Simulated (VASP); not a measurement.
An input for the unnamed code (written as the equivalent of a VASP run, and not itself run):

Unnamed-code input:
```yaml
crystal:
  lattice:
    - [1.4643495, -2.5880891, 0.0000000]
    - [1.4643495, 2.5880891, 0.0000000]
    - [0.0000000, 0.0000000, 3.2706444]
  atoms:
    - { symbol: Al, position: [0.0000000, 0.0000000, 1.0000000] }
    - { symbol: B, position: [0.3333330, 0.6666670, 0.5000000] }
    - { symbol: B, position: [0.6666670, 0.3333330, 0.5000000] }
kpoints:
  mp_grid: { grid: [12, 12, 10] }
hamiltonian:
  xc: r2scan
  pseudopotentials: { kind: paw }
scf:
  occupations: { method: methfessel_paxton, width: 0.1 }
  max_iter: 100
output: { forces: true, stress: true, eigenvalues: true }
```

### Question
Write the VASP files for the same calculation (r2SCAN).

### Answer
This is not unique; one that fits is 
INCAR:
```
SYSTEM  =  AlB2
PREC  =  Accurate; ENCUT  =  600; LREAL  =  .FALSE.
LASPH  =  .TRUE.
EDIFF  =  1E-7; NELM  =  100; ALGO  =  Normal
LMIXTAU  =  .TRUE.
ISMEAR  =  1; SIGMA  =  0.1
METAGGA  =  R2SCAN
ISIF  =  2
LWAVE  =  .FALSE.; LCHARG  =  .FALSE.
```

File POSCAR:
```
AlB2
1
    1.4643494912    -2.5880890536     0.0000000000
    1.4643494912     2.5880890536     0.0000000000
    0.0000000000     0.0000000000     3.2706443878
Al B
1 2
Direct
  0.0000000000   0.0000000000   1.0000000000
  0.3333330000   0.6666670000   0.5000000000
  0.6666670000   0.3333330000   0.5000000000
```

### KPOINTS
```
Automatic mesh
0
G
  12 12 10
```

POTCAR, in this order: Al B (PBE.64 set). Program: vasp_std.

What does not carry over: each code has its own PAW files, so the cut-off isn't converted (ENCUT is set for VASP's; basis.ecutwfc is left out, and the unnamed code then takes the one that its files recommend); the unnamed code stops its SCF on the density residual and VASP on the energy change (EDIFF).

The compound is AlB2 in the AlB2 type structure. This cell was strained or had an atom moved on purpose.
